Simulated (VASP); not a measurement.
These are PBEsol GGA, VASP's PBE PAW potentials (set 64) (plane waves; VASP) values and carry that method's errors.

VASP input:

### KPOINTS
```
Automatic mesh
0
Gamma
6 6 4
0 0 0
```

**POSCAR**
```
GaP
1
    3.7697180250     0.0000000000     0.0000000000
    0.0000000000     3.8466510459     0.0000000000
    0.0000000000     0.0000000000     5.4639187843
Ga P
2 2
Direct
  0.0000000000   0.0000000000   0.0000000000
  0.5000000000   0.5000000000   0.5000000000
  0.5000000000   0.0000000000   0.2500000000
  0.0000000000   0.5000000000   0.7500000000
```

INCAR:
```
NSW=30   ! most ionic steps
LMAXMIX=4
EDIFFG=-0.01
LCHARG=F
NELM=100   ! most electronic steps
LASPH=T   ! aspherical one-centre terms
ALGO=Normal   ! blocked Davidson
LATTICE_CONSTRAINTS=.FALSE. .FALSE. .TRUE.
SIGMA=0.05
ISMEAR=0   ! Gaussian
PREC=Accurate
LREAL=F   ! projection in real space or not
IBRION=2   ! conjugate gradients
EDIFF=1E-6   ! SCF stop (eV)
LWAVE=F
ISIF=3   ! ions, shape and volume
SYSTEM=GaP
ENCUT=500
GGA=PS   ! PBEsol
```

POTCAR, in this order: Ga_d P (PBE.64 set). Program: vasp_std.

What VASP printed:

### OSZICAR
```
       N       E                     dE             d eps       ncg     rms          rms(c)
DAV:   1     0.228224307228E+03    0.22822E+03   -0.17550E+04  2182   0.239E+03
DAV:   2     0.503125543695E+01   -0.22319E+03   -0.21902E+03  2288   0.468E+02
DAV:   3    -0.195604698935E+02   -0.24592E+02   -0.24356E+02  2460   0.126E+02
DAV:   4    -0.203897794685E+02   -0.82931E+00   -0.82749E+00  2760   0.239E+01
DAV:   5    -0.204080017801E+02   -0.18222E-01   -0.18218E-01  2736   0.317E+00    0.601E+00
DAV:   6    -0.199000499706E+02    0.50795E+00   -0.10125E+00  3024   0.170E+01    0.363E+00
DAV:   7    -0.198216314894E+02    0.78418E-01   -0.40715E-01  2470   0.409E+00    0.138E+00
DAV:   8    -0.198177165060E+02    0.39150E-02   -0.71038E-02  2626   0.392E+00    0.264E-01
DAV:   9    -0.198173692173E+02    0.34729E-03   -0.89114E-03  2602   0.190E+00    0.719E-02
DAV:  10    -0.198174062278E+02   -0.37011E-04   -0.10178E-03  2726   0.351E-01    0.367E-02
DAV:  11    -0.198174679386E+02   -0.61711E-04   -0.22623E-04  2676   0.149E-01    0.241E-02
DAV:  12    -0.198174634536E+02    0.44850E-05   -0.36339E-05  2462   0.577E-02    0.202E-02
DAV:  13    -0.198174635780E+02   -0.12440E-06   -0.99474E-07  1766   0.102E-02
   1 F= -.19817464E+02 E0= -.19817464E+02  d E =-.198175E+02
       N       E                     dE             d eps       ncg     rms          rms(c)
DAV:   1    -0.198196739136E+02   -0.22105E-02   -0.59287E-01  2478   0.585E+00    0.290E-01
DAV:   2    -0.198207019149E+02   -0.10280E-02   -0.23901E-02  2734   0.161E+00    0.134E-01
DAV:   3    -0.198204002748E+02    0.30164E-03   -0.14636E-03  3246   0.401E-01    0.561E-02
DAV:   4    -0.198203391053E+02    0.61170E-04   -0.18179E-04  2524   0.117E-01    0.112E-02
DAV:   5    -0.198203366526E+02    0.24527E-05   -0.17538E-05  2510   0.376E-02    0.519E-03
DAV:   6    -0.198203364051E+02    0.24750E-06   -0.14478E-06  1430   0.127E-02
   2 F= -.19820336E+02 E0= -.19820336E+02  d E =-.287283E-02
```

OUTCAR:
```
------------------------ aborting loop because EDIFF is reached ----------------------------------------
  FORCE on cell =-STRESS in cart. coord.  units (eV):
  Direction    XX          YY          ZZ          XY          YZ          ZX
  --------------------------------------------------------------------------------------
  Total        1.4588226      0.0556944      0.0267353      0.0000000      0.0000000      0.0000000
  in kB       29.4410787      1.1239913      0.5395565      0.0000000      0.0000000      0.0000000
  external PRESSURE =      10.3682088 kB  Pullay stress =       0.0000000 kB
  volume of cell :       79.39
      direct lattice vectors                 reciprocal lattice vectors
     3.769718025  0.000000000  0.000000000     0.265271830  0.000000000  0.000000000
     0.000000000  3.846651046  0.000000000     0.000000000  0.259966394  0.000000000
     0.000000000  0.000000000  5.474792695     0.000000000  0.000000000  0.182655318
  FREE ENERGIE OF THE ION-ELECTRON SYSTEM (eV)
  ---------------------------------------------------
  free  energy   TOTEN  =       -19.8203364051 eV

  energy  without entropy=      -19.8203364051  energy(sigma->0) =      -19.82033641

 reached required accuracy - stopping structural energy minimisation
```
(Selected blocks of OUTCAR.)

**CONTCAR**
```
GaP
   1.00000000000000
     3.7697180250000000    0.0000000000000000    0.0000000000000000
     0.0000000000000000    3.8466510458999998    0.0000000000000000
     0.0000000000000000    0.0000000000000000    5.4747926949369443
  Ga              P
     2     2
Direct
     0.0000000000000000    1.0000000000000000    0.9985350049368054
     0.5000000000000000    0.5000000000000000    0.4985350049368054
     0.5000000000000000    1.0000000000000000    0.2514649950631946
     0.0000000000000000    0.5000000000000000    0.7514649950631946
```

File OUTCAR:
```
 val. band max:        4.8944625692   @ k =   0.0000   0.0000   0.0000

 cond. band min:       6.2091438498   @ k =   0.5000   0.5000   0.0000


 Fermi energy:         5.1141410978

 k-point     1 :       0.0000    0.0000    0.0000
  band No.  band energies     occupation
      1      -9.9313      2.00000
      2      -9.8085      2.00000
      3      -9.8042      2.00000
      4      -9.8038      2.00000
      5      -9.7372      2.00000
      6      -9.7361      2.00000
      7      -9.7326      2.00000
      8      -9.6992      2.00000
      9      -9.6986      2.00000
     10      -9.6772      2.00000
     11      -7.9007      2.00000
     12      -4.8590      2.00000
     13      -2.2041      2.00000
     14       1.9426      2.00000
     15       2.2009      2.00000
     16       4.7041      2.00000
     17       4.7205      2.00000
     18       4.8945      2.00000
     19       6.2387      0.00000
     20       6.6636      0.00000
     21       6.6638      0.00000
     22       8.4634      0.00000

 k-point     2 :       0.1667    0.0000    0.0000
  band No.  band energies     occupation
      1      -9.9230      2.00000
      2      -9.8244      2.00000
      3      -9.7996      2.00000
      4      -9.7986      2.00000
      5      -9.7498      2.00000
      6      -9.7370      2.00000
      7      -9.7258      2.00000
      8      -9.7015      2.00000
      9      -9.6968      2.00000
     10      -9.6826      2.00000
     11      -7.6444      2.00000
     12      -4.8077      2.00000
     13      -2.0891      2.00000
     14       1.2170      2.00000
     15       2.1508      2.00000
     16       3.1515      2.00000
     17       4.0422      2.00000
     18       4.6203      2.00000
     19       6.4925      0.00000
     20       7.4218      0.00000
     21       8.4082      0.00000
     22       8.6910      0.00000

 k-point     3 :       0.3333    0.0000    0.0000
  band No.  band energies     occupation
      1      -9.9076      2.00000
...
```

The compound is GaP in the zinc blende structure. This cell is a film held at an in-plane strain of -2 % and +0 %. Symmetry was kept, so distortions that lower it aren't found.
